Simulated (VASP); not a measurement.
```yaml
crystal:
  lattice:
    - [4.46649, -2.76226, 0.00000]
    - [4.46649, 2.76226, 0.00000]
    - [0.00000, 0.00000, 4.86985]
  atoms:
    - { symbol: Si, position: [0.32740, 0.02661, 0.72916] }
    - { symbol: Si, position: [0.67260, 0.97339, 0.22916] }
    - { symbol: Si, position: [0.97339, 0.67260, 0.72916] }
    - { symbol: Si, position: [0.02661, 0.32740, 0.22916] }
    - { symbol: N, position: [0.34291, 0.09568, 0.38461] }
    - { symbol: N, position: [0.65709, 0.90432, 0.88461] }
    - { symbol: N, position: [0.90432, 0.65709, 0.38461] }
    - { symbol: N, position: [0.09568, 0.34291, 0.88461] }
    - { symbol: O, position: [0.20933, 0.79067, 0.77972] }
    - { symbol: O, position: [0.79067, 0.20933, 0.27972] }
```

Computed with PBEsol GGA, VASP's PBE PAW potentials (set 64) (plane waves; VASP). Numerical set-up: 520 eV cut-off, 5×5×5 Γ-centred mesh, tetrahedra with Blöchl corrections, potentials Si N O.

The cores are frozen, which limits the accuracy of field gradients.

Q: Give the principal components of the electric field gradient (V/Å²) and the asymmetry η at each nucleus, with |Vzz| ≥ |Vxx| ≥ |Vyy| and η = (Vyy − Vxx)/Vzz.

A: 
| atom | Vxx | Vyy | Vzz | η |
|---|---|---|---|---|
| Si1 | 7.6 | 0.5 | -8.1 | 0.87 |
| Si2 | 7.6 | 0.5 | -8.1 | 0.87 |
| Si3 | 7.6 | 0.5 | -8.1 | 0.87 |
| Si4 | 7.6 | 0.5 | -8.1 | 0.87 |
| N5 | 23.2 | 20.6 | -43.8 | 0.06 |
| N6 | 23.2 | 20.6 | -43.8 | 0.06 |
| N7 | 23.2 | 20.6 | -43.8 | 0.06 |
| N8 | 23.2 | 20.6 | -43.8 | 0.06 |
| O9 | -46.6 | -39.6 | 86.2 | 0.08 |
| O10 | -46.6 | -39.6 | 86.2 | 0.08 |

The structure comes from a computed database's Si2N2O entry (Cmc2_1). It was relaxed first.
